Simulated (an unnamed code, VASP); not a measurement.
**One calculation of Hf2SiN2, two programs**

```
Hf Si N
1.0
     3.96611    0.00000    0.00000
     0.00000    3.96611    0.00000
     0.00000    0.00000    4.11595
Hf Si N
2 1 2
Direct
  0.50000 0.00000 0.50000
  0.00000 0.50000 0.50000
  0.00000 0.00000 0.50000
  0.50000 0.00000 0.00000
  0.00000 0.50000 0.00000
```

Alike in both runs: task relaxation of cell and atoms; functional PBE; k mesh 4 × 4 × 4; occupations gaussian, width 0.1 eV; no spin polarisation.

```csv
,VASP,unnamed code
version,VASP 6.6.1,unnamed code
potentials or method,"VASP PAW PBE potentials, release 64 (Hf_pv, Si, N)","scalar-relativistic, plane waves, PAW"
plane-wave cutoff (eV),600,420
valence electrons in the cell,34,66
```

```tsv
	VASP	unnamed code	unnamed code less VASP
gap on the k mesh at the Fermi level, each at its own relaxed structure (eV)	none	none	-
relaxed volume (Å³/atom)	22.20	23.02	+0.822
relaxed cell length with the largest relative difference (Å)	5.261	5.357	+0.0967
energy change over the relaxation (meV/atom)	-2858	-2866	-8.3
```

A gap of «none» marks a metal or a gap that the smearing closes. The two sets of potentials don't hold the same shells in valence.

Caveats: the k mesh is coarse (spacing up to 0.40 Å⁻¹), so the values aren't converged; the volume moved by over 15 %. The runs have no spin-orbit coupling, so splittings on Hf are missing.

Time and hardware:

- unnamed code: 30 s of wall time on 1 thread of an Intel Xeon 6975P-C (Granite Rapids), started by `dft run input.yaml --threads 1 --pin off --max-ram 2048MiB --backend cpu --events-out ev --progress --plain --runs-dir out`.

Each run was timed once on a shared host, so it is rough. The unnamed code's time covers its whole relaxation, of 13 steps. The unnamed code was a development build.
